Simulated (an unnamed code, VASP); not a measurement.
# NbC (NbC strained to the junction's net) in two plane-wave programs

One calculation is typed for both programs; each brings its own data sets. How far apart do they land? The cell is generated by rule, not measured, and may not be a known phase. The structure shown is the end of the unnamed-code relaxation below.

Main program and level: unnamed code; plane waves, with VASP 6.6.1 beside it; PBE.

### 1. The starting structure

Symmetry: I4/mmm, No. 139, tetragonal system. The conventional cell has a = 3.125 Å, b = 3.125 Å, c = 4.513 Å, α = 90.00°, β = 90.00°, γ = 90.00°. Nearest to C lie 6 Nb at 2.21 to 2.26 Å. Nearest to Nb lie 6 C at 2.21 to 2.26 Å. Farther neighbours are not listed.

### 2. The unnamed code: relaxation, PBE

The unnamed code runs on its default PAW (the set named soft_2) files.

This run makes the geometry at which the two programs are then compared.

The input, input.yaml:

```yaml
crystal:
  lattice:
    - [3.125, 0.0, 0.0]
    - [0.0, 3.125, 0.0]
    - [0.0, 0.0, 4.5564078323]
  atoms:
    - { symbol: C, position: [0.0, 0.0, 0.0] }
    - { symbol: Nb, position: [0.5, 0.5, 0.0] }
    - { symbol: C, position: [0.5, 0.5, 0.5] }
    - { symbol: Nb, position: [0.0, 0.0, 0.5] }
kpoints:
  mp_grid: { grid: [12, 12, 7] }
scf:
  occupations: { method: fermi_dirac, width: 0.1 }
  max_iter: 150
hamiltonian:
  xc: pbe
relax:
  f_tol: 0.01
  max_steps: 40
  cell: { fix: [a, b, angles] }
```

Command:

```sh
$ dft run input.yaml --threads 4 --pin off --max-ram 10240MiB --backend cpu --events-out ev --progress --plain --runs-dir out
```

Numbers of over 12 decimals in the logs are rounded to 6 here.

Log:

```text
Engine: dft, aarch64-unknown-linux-gnu
Pseudopotentials: kind: paw
Pseudopotential: C, paw, valence charge 4, recommended cutoff 420 eV (normal), C.paw
Pseudopotential: Nb, paw, valence charge 13, recommended cutoff 420 eV (normal), Nb.paw
Functional definition: PBE
  parameter kappa = 0.804
  parameter beta = 0.066725
  exchange = pbe_x(kappa = kappa, mu = beta*pi^2/3)
  correlation = pbe_c(beta = beta)
Crystal: 4 atoms, lattice volume = 44.496 Å³
Basis set: ecut = 420 eV, 879 PW (Γ), exchange–correlation on 48×48×64 points (8 copies of the dense FFT grid, shifted against one another)
Bands: 21, of which v1, the nominal top of the filled ones, is band 17 counted from 1 (16 counted from 0)
Symmetry: 32 space group operations
Space group: I4/mmm (ITA 139), of the structure as read, at distance tolerance 3.5e-5 Å
k-points: 112 of 1008
Non-local potential: C, projectors of the file, l = 0: 2, l = 1: 2, l = 2: 1
Non-local potential: Nb, projectors of the file, l = 0: 3, l = 1: 2, l = 2: 2, l = 3: 1
PAW form: soft (Blöchl's): semilocal exchange-correlation on the pseudo side does not see the compensation charge
PAW one-centre angular grid: C, 110 points (default); XC on 64 Gauss nodes
PAW one-centre angular grid: Nb, 590 points (default); XC on 64 Gauss nodes
Initial density: superposition of atomic densities (neutral atoms: chi_scale 0, normalization atom), corrected by the library's trained network
Initial wavefunctions: pseudopotential atomic-orbital guess
Functional: x = pbe(κ = 0.804, μ = 0.219515), c = pbe(β = 0.066725)
SCF iter   1: F=—  HF=-9608.605307 eV  |F-HF|=—  |Δ(HF+E_count)|=         —  Δρ=4.06e-3  dr2=8.84e-3  ethr=1.77e-3  ⟨swp⟩=5.2  Hψ=22971  notcnv=0  defer=17
automatic band count: the SCF goes on with 25 bands, as 21 were too few: the levels above may hold too much charge
preconditioner: auto → Kerker (q_TF=auto, 2.609 Å⁻¹)  [metal: Δε(μ)=0.043 eV  Ē_g=9.003 eV  σ=0.100 eV  W_gap=0.11  n_scr=14 (ndim 8)  ℏωp=23.6 eV  f_vac=0.000  D(μ)=1.37/eV (n_scr^D=6)]
SCF iter   2: F=—  HF=-9608.603476 eV  |F-HF|=—  |Δ(HF+E_count)|=   1.83e-3  Δρ=2.35e-3  dr2=3.02e-3  ethr=2.60e-5  ⟨swp⟩=1.1  Hψ=3720  notcnv=0  defer=14
SCF iter   3: F=—  HF=-9608.602929 eV  |F-HF|=—  |Δ(HF+E_count)|=   5.47e-4  Δρ=2.60e-4  dr2=1.73e-5  ethr=8.89e-6  ⟨swp⟩=2.0  Hψ=3608  notcnv=0  defer=14
SCF iter   4: F=—  HF=-9608.602925 eV  |F-HF|=—  |Δ(HF+E_count)|=   4.22e-6  Δρ=6.91e-5  dr2=2.04e-6  ethr=5.08e-8  ⟨swp⟩=2.0  Hψ=3772  notcnv=0  defer=14
SCF iter   5: F=—  HF=-9608.602925 eV  |F-HF|=—  |Δ(HF+E_count)|=   8.44e-8  Δρ=2.04e-5  dr2=1.86e-7  ethr=6.01e-9  ⟨swp⟩=1.9  Hψ=3352  notcnv=0  defer=14
SCF iter   6: F=-9608.602925 eV  HF=-9608.602925 eV  |F-HF|=3.06e-9  |Δ(HF+E_count)|=   2.98e-8  Δρ=2.92e-6  dr2=4.38e-9  ethr=2.94e-10  ⟨swp⟩=4.0  Hψ=7951  notcnv=0
SCF 1 converged in 6 iterations: F = -9608.602925 eV  dr2 = 4.38e-9
  greatest PAW one-centre occupation: 0.998 electrons in one spin orbital (limit 2), on the Nb atom at site 3 (counted from 0), in its partial waves of l = 0
relax step   1: F+E_penalty+E_count = -9608.60292453 eV  Δ(F+E_penalty+E_count) = +0.000e0 eV  max|allowed force component| = 3.057e-30 eV/Å  Δτ_max = 0.0000 Å  P = +4.911 GPa  Ω = 44.496 Å³  fix = [a, b, alpha, beta, gamma]  reactions: a +10.438, b +10.438 GPa  (6 SCF iters, dr2 threshold 1.00e-7 eV, accepted)
[...]
relax step   2: F+E_penalty+E_count = -9608.61139588 eV  Δ(F+E_penalty+E_count) = -8.471e-3 eV  max|allowed force component| = 1.454e-30 eV/Å  Δτ_max = 0.0000 Å  P = +8.449 GPa  Ω = 43.969 Å³  energy of the carried Pulay correction = +7.721e-4 eV  fix = [a, b, alpha, beta, gamma]  reactions: a +11.859, b +11.859 GPa  (6 SCF iters, dr2 threshold 4.00e-7 eV, accepted)
[...]
relax step   3: F+E_penalty+E_count = -9608.61176314 eV  Δ(F+E_penalty+E_count) = -3.673e-4 eV  max|allowed force component| = 3.476e-30 eV/Å  Δτ_max = 0.0000 Å  P = +7.674 GPa  Ω = 44.080 Å³  energy of the carried Pulay correction = +6.095e-4 eV  fix = [a, b, alpha, beta, gamma]  reactions: a +11.553, b +11.553 GPa  (6 SCF iters, dr2 threshold 4.00e-7 eV, accepted)
[...]
relax step   4: F+E_penalty+E_count = -9608.61177249 eV  Δ(F+E_penalty+E_count) = -9.355e-6 eV  max|allowed force component| = 1.602e-30 eV/Å  Δτ_max = 0.0000 Å  P = +7.712 GPa  Ω = 44.074 Å³  energy of the carried Pulay correction = +6.174e-4 eV  fix = [a, b, alpha, beta, gamma]  reactions: a +11.568, b +11.568 GPa  (6 SCF iters, dr2 threshold 1.75e-8 eV, accepted)
[...]
relax step   5: F+E_penalty+E_count = -9608.61118677 eV  Δ(F+E_penalty+E_count) = +5.857e-4 eV  max|allowed force component| = 3.944e-30 eV/Å  Δτ_max = 0.0000 Å  P = +7.697 GPa  Ω = 44.074 Å³  fix = [a, b, alpha, beta, gamma]  reactions: a +11.558, b +11.558 GPa  stress off target by 2.62e-2 GPa on what of the cell is left free  SCF on the basis re-selected at this cell (its energy is not comparable with the rows above)  (8 SCF iters)
basis re-selected at this cell: Δ(F+E_penalty+E_count) = +5.857e-4 eV, ΔP = -0.015 GPa vs the last step (what re-selecting the basis moved, of the pressure what is left beyond the Pulay correction that the steps carried, after the strain that the cell walked since its last selection, with what the two solves' SCF thresholds leave and, on support functions, any second-order correction that the steps lacked; it is no m [...]
SCF converged after 8 iterations
Free energy (F): -9608.611187 eV
Harris-Foulkes:  -9608.611187 eV  (|F-HF|=1.82e-12)
Internal energy: -9608.565107 eV  (E = F + TS)
E sigma→0 (E₀):  -9608.588147 eV
Entropy (-TS):   -0.046080 eV (-11.520 meV/atom)
Fermi energy:    19.077757 eV
--- Per-component energies (eV) ---
  E_band       = -56.995245
  E_kinetic    = 971.756985
  E_local      = -1385.728506  (includes V_loc(G=0)·N_el)
  E_nonlocal   = 287.826714
  E_hartree    = 422.422920
  E_xc         = -451.230749
  E_vxc        = -550.501785  (∫ρ·V_xc dr)
  E_paw        = -6342.833622  (= ΣΔE_a)
  E_vpaw       = -225.194519  (= ΣTr[D̂ρ^β])
  E_aug_tail   = 0.000027  (compensation charges beyond the density's cutoff)
  E_ewald      = -3110.778876
  E_smearing   = -0.046080  (= −TS)
  E_closure    = 0.000000  (closes the sum)
  Σ components = -9608.611187   (vs F -9608.611187, Δ=0.00e0)
--- Forces (eV/Å), atoms counted from 1 ---
  atom   1  C      0.00000000    -0.00000000     0.00000000
  atom   2  Nb    -0.00000000     0.00000000     0.00000000
  atom   3  C      0.00000000     0.00000000     0.00000000
  atom   4  Nb    -0.00000000     0.00000000     0.00000000
  max |Σ_I F_I| component: 9.47e-30 eV/Å
--- Stress (GPa, compression-positive) ---
       11.558387      -0.000000       0.000000
       -0.000000      11.558387       0.000000
        0.000000       0.000000      -0.026200
  P = ⅓ Tr σ = 7.6969 GPa (76.969 kbar)
--- Relaxed structure (4 steps of the walk, 4 accepted, 1 SCFs on fresh bases) ---
  F+E_penalty+E_count = -9608.61118677 eV   max|allowed force component| = 3.944e-30 eV/Å   (the final SCF, on the basis selected at the relaxed cell)
  cell:  # Å, volume = 44.0743 Å³
    - [3.125, 0, 0.0]
    - [0, 3.125, 0.0]
    - [0.0, 0.0, 4.513208]
  atoms:
    - { symbol: C, position: [0, 0, 0.0] }
    - { symbol: Nb, position: [0.5, 0.5, 0.0] }
    - { symbol: C, position: [0.5, 0.5, 0.500000] }
    - { symbol: Nb, position: [0, 0, 0.500000] }
```

It took 6.5 s on 4 threads of Arm Neoverse V2, shared host; peak memory 0.42 GiB.

Reading the cycles: dr2 is the Hartree energy of the density residual (eV), the measure of convergence; HF is the Harris–Foulkes estimate of the energy, which meets the free energy F at convergence.

### 3. VASP: single point, PBE

The same cell, functional, mesh and smearing now go to VASP, with its own data sets.

Lines of VASP's logs that name or quote its potential files are left out.

The input, INCAR:

```
SYSTEM = NbC
PREC     = Accurate       ! precision mode
ENCUT    = 520            ! plane-wave cutoff, eV
EDIFF    = 1E-7           ! SCF threshold, eV
ISMEAR   = -1             ! smearing method
SIGMA    = 0.1            ! smearing width, eV
LREAL    = .False.        ! projectors in reciprocal space
LASPH    = .True.         ! aspherical terms in the spheres
NELM     = 100            ! most SCF steps
ALGO     = Normal         ! electronic algorithm
ISIF     = 2              ! what is computed and relaxed
LWAVE    = .False.        ! write WAVECAR
LCHARG   = .False.        ! write CHGCAR
GGA      = PE             ! functional
NBANDS   = 25             ! bands
```

The input, POSCAR:

```
NbC
1.0
    3.1250000000      0.0000000000      0.0000000000
    0.0000000000      3.1250000000      0.0000000000
    0.0000000000      0.0000000000      4.5132081027
C Nb
2 2
Direct
    0.0000000000      0.0000000000      0.0000000000
    0.5000000000      0.5000000000      0.5000000000
    0.5000000000      0.5000000000      0.0000000000
    0.0000000000      0.0000000000      0.5000000000
```

The input, KPOINTS:

```
Automatic mesh
0
Gamma
  12 12 7
  0 0 0
```

Potentials, in the order of the species: C and Nb_sv (PBE family, release 64).

Command:

```sh
$ mpirun -np 1 vasp_std > vasp.out
```

Log:

```text
[banner, memory and clock lines left out]
POSCAR found type information on POSCAR C Nb
 POSCAR found :  2 types and       4 ions
 LDA part: xc-table for (Slater+PW92), standard interpolation
 POSCAR, INCAR and KPOINTS ok, starting setup
 FFT: planning ... GRIDC
 FFT: planning ... GRID_SOFT
 FFT: planning ... GRID
 WAVECAR not read
 entering main loop
N       E                     dE             d eps       ncg     rms          rms(c)
DAV:   1     0.355328745682E+03    0.35533E+03   -0.18851E+04  5600   0.144E+03
DAV:   2    -0.173796145538E+02   -0.37271E+03   -0.35867E+03  6430   0.538E+02
DAV:   3    -0.470621532190E+02   -0.29683E+02   -0.28946E+02 10439   0.116E+02
DAV:   4    -0.485400976533E+02   -0.14779E+01   -0.14721E+01  7917   0.220E+01
DAV:   5    -0.485995141406E+02   -0.59416E-01   -0.59385E-01 10040   0.436E+00    0.187E+01
DAV:   6    -0.412153117631E+02    0.73842E+01   -0.31720E+01  7935   0.370E+01    0.506E+00
DAV:   7    -0.410667662551E+02    0.14855E+00   -0.19036E+00  8771   0.991E+00    0.340E+00
DAV:   8    -0.410721220131E+02   -0.53558E-02   -0.26846E-01  8223   0.327E+00    0.659E-01
DAV:   9    -0.410720138912E+02    0.10812E-03   -0.35259E-02  9332   0.104E+00    0.533E-01
DAV:  10    -0.410724227103E+02   -0.40882E-03   -0.47188E-03  7234   0.624E-01    0.102E-01
DAV:  11    -0.410723974298E+02    0.25280E-04   -0.52044E-04  8273   0.176E-01    0.239E-02
DAV:  12    -0.410723945039E+02    0.29259E-05   -0.16626E-05  8681   0.377E-02    0.111E-02
DAV:  13    -0.410723930837E+02    0.14201E-05   -0.83295E-06  8465   0.284E-02    0.459E-03
DAV:  14    -0.410723932445E+02   -0.16078E-06   -0.10465E-06  9297   0.104E-02    0.112E-03
DAV:  15    -0.410723932458E+02   -0.12674E-08   -0.40623E-08  4539   0.263E-03
   1 F= -.41072393E+02 E0= -.41049361E+02  d E =-.460652E-01
```

From OUTCAR (step 3):

```text
 ion  position               nearest neighbor table
   1  0.000  0.000  0.000-   3 2.21   3 2.21   3 2.21   3 2.21   4 2.26   4 2.26
   2  0.500  0.500  0.500-   4 2.21   4 2.21   4 2.21   4 2.21   3 2.26   3 2.26
   3  0.500  0.500  0.000-   1 2.21   1 2.21   1 2.21   1 2.21   2 2.26   2 2.26
   4  0.000  0.000  0.500-   2 2.21   2 2.21   2 2.21   2 2.21   1 2.26   1 2.26

   2 primitive cells build up your supercell.

   2 primitive cells build up your supercell.

----------------------------------------------------------------------------------------

  volume of cell :      22.0371

  direct lattice vectors                    reciprocal lattice vectors
     1.562500000 -1.562500000 -2.256604051     0.320000000  0.000000000 -0.221571879
    -1.562500000  1.562500000 -2.256604051    -0.000000000  0.320000000 -0.221571879
     1.562500000  1.562500000  2.256604051     0.320000000  0.320000000  0.000000000

 Following reciprocal coordinates:
            Coordinates               Weight
  0.000000  0.000000  0.000000      1.000000
  0.083333  0.000000  0.000000      4.000000
  0.166667  0.000000  0.000000      4.000000
  0.250000  0.000000  0.000000      4.000000
  0.333333  0.000000  0.000000      4.000000
  0.416667  0.000000  0.000000      4.000000
  0.500000  0.000000  0.000000      2.000000
  0.083333  0.083333  0.000000      4.000000
  0.166667  0.083333  0.000000      8.000000
  0.250000  0.083333  0.000000      8.000000
[...]
19      14.2672      0.00000
     20      14.3604      0.00000
     21      15.6421      0.00000
     22      16.0381      0.00000
     23      16.1692      0.00000
     24      17.8307      0.00000
     25      19.1587      0.00000

 k-point    17 :       0.4167    0.1667    0.0000
  band No.  band energies     occupation
      1     -42.8653      2.00000
      2     -42.8328      2.00000
      3     -19.3133      2.00000
      4     -19.2574      2.00000
      5     -19.0896      2.00000
      6     -18.9170      2.00000
      7     -18.8686      2.00000
      8     -18.8014      2.00000
      9       1.3375      2.00000
     10       1.7035      2.00000
     11       6.9784      2.00000
     12       7.0716      2.00000
     13       8.2061      2.00000
     14       8.5286      2.00000
     15       8.6568      2.00000
     16       9.1036      2.00000
     17      12.0432      1.99875
     18      13.4990      0.00152
     19      15.0069      0.00000
     20      15.1165      0.00000
     21      15.9704      0.00000
     22      16.2090      0.00000
     23      16.5926      0.00000
     24      17.2955      0.00000
     25      20.0717      0.00000

 k-point    18 :       0.5000    0.1667    0.0000
  band No.  band energies     occupation
      1     -42.8463      2.00000
      2     -42.8463      2.00000
      3     -19.3172      2.00000
      4     -19.3172      2.00000
      5     -19.0004      2.00000
      6     -19.0004      2.00000
      7     -18.8304      2.00000
      8     -18.8304      2.00000
      9       1.6059      2.00000
     10       1.6059      2.00000
     11       6.9454      2.00000
     12       6.9454      2.00000
     13       8.3492      2.00000
     14       8.3492      2.00000
     15       8.6777      2.00000
     16       8.6777      2.00000
     17      12.7434      1.18514
     18      12.7434      1.18514
     19      15.4647      0.00000
     20      15.4647      0.00000
     21      16.1547      0.00000
     22      16.1547      0.00000
     23      16.8896      0.00000
     24      16.8896      0.00000
     25      20.5400      0.00000

 k-point    19 :       0.2500    0.2500    0.0000
  band No.  band energies     occupation
      1     -42.8929      2.00000
      2     -42.8204      2.00000
      3     -19.2031      2.00000
      4     -19.1944      2.00000
      5     -19.0772      2.00000
      6     -18.9871      2.00000
      7     -18.8287      2.00000
      8     -18.8187      2.00000
      9       0.7247      2.00000
     10       1.4607      2.00000
     11       7.3565      2.00000
     12       8.0311      2.00000
     13       8.2145      2.00000
     14       8.3990      2.00000
     15       9.7536      2.00000
     16      10.5358      2.00000
     17      10.5940      2.00000
     18      13.8451      0.00005
     19      14.4127      0.00000
     20      14.4599      0.00000
     21      15.6670      0.00000
     22      15.7168      0.00000
     23      16.0192      0.00000
     24      17.9628      0.00000
     25      18.3872      0.00000

 [... further k-points ...]

------------------------ aborting loop because EDIFF is reached ----------------------------------------

  FORCE on cell =-STRESS in cart. coord.  units (eV):
  Direction    XX          YY          ZZ          XY          YZ          ZX
  --------------------------------------------------------------------------------------
  augment    40.42266    40.42266    39.94870    -0.00000    -0.00000    -0.00000
  -------------------------------------------------------------------------------------
  Total        3.0423727      3.0423727     -0.1398262      0.0000000      0.0000000     -0.0000000
  in kB      110.5955356    110.5955356     -5.0829264      0.0000000      0.0000000     -0.0000000
  external PRESSURE =      72.0360483 kB  Pullay stress =       0.0000000 kB

 VOLUME and BASIS-vectors are now :
 -----------------------------------------------------------------------------
  energy-cutoff  :      520.00
  volume of cell :       44.07
      direct lattice vectors                 reciprocal lattice vectors
     3.125000000  0.000000000  0.000000000     0.320000000  0.000000000  0.000000000
     0.000000000  3.125000000  0.000000000     0.000000000  0.320000000  0.000000000
     0.000000000  0.000000000  4.513208103     0.000000000  0.000000000  0.221571879

 POSITION                                       TOTAL-FORCE (eV/Angst)
 -----------------------------------------------------------------------------------
      0.00000      0.00000      0.00000        -0.000000     -0.000000      0.000000
      1.56250      1.56250      2.25660        -0.000000     -0.000000      0.000000
      1.56250      1.56250      0.00000         0.000000      0.000000     -0.000000
      0.00000      0.00000      2.25660        -0.000000     -0.000000      0.000000
 -----------------------------------------------------------------------------------
    total drift:                                0.000000     -0.000000     -0.000000

  FREE ENERGIE OF THE ION-ELECTRON SYSTEM (eV)
  ---------------------------------------------------
  free  energy   TOTEN  =       -41.0723932458 eV

  energy  without entropy=      -41.0263280594  energy(sigma->0) =      -41.04936065

[... 5 further parts left out ...]
```

The run ends at a pressure of 7.20 GPa.

### 4. Comparison

Known differences besides the potentials themselves: the cutoff is 420 eV in the unnamed code and 520 eV in VASP; the unnamed code's pressure holds a Pulay correction, VASP's none. Total energies have different zeros and are not compared.

The two programs side by side:

```csv
quantity,unnamed code,VASP,difference
pressure (GPa),7.70,7.20,+0.49
```

### 5. Results

| Quantity | Value |
| --- | --- |
| difference in pressure (single point, PBE) | 0.49 GPa |

The difference in pressure is 0.49 GPa (single point, PBE), within the 1 GPa picked in this series as the mark of a large difference. 1 further pair of this series is not shown here. How closely two codes agree says nothing of how well the functional describes the real material.

[Lines on the potential files, build, host, timing and source positions are cut from VASP's logs without a mark.]

[Logs are printed without paths, hosts, clocks, repeated set-up lines and the standing remarks that a program may print on its own settings, such as how far it seeks lower states.]

[Hosts, paths, dates, database ids (printed as entryN), source tags and the programs' standing remarks are cut or masked in the printed files.]

[VASP runs that did not converge can be left out without a line of their own.]
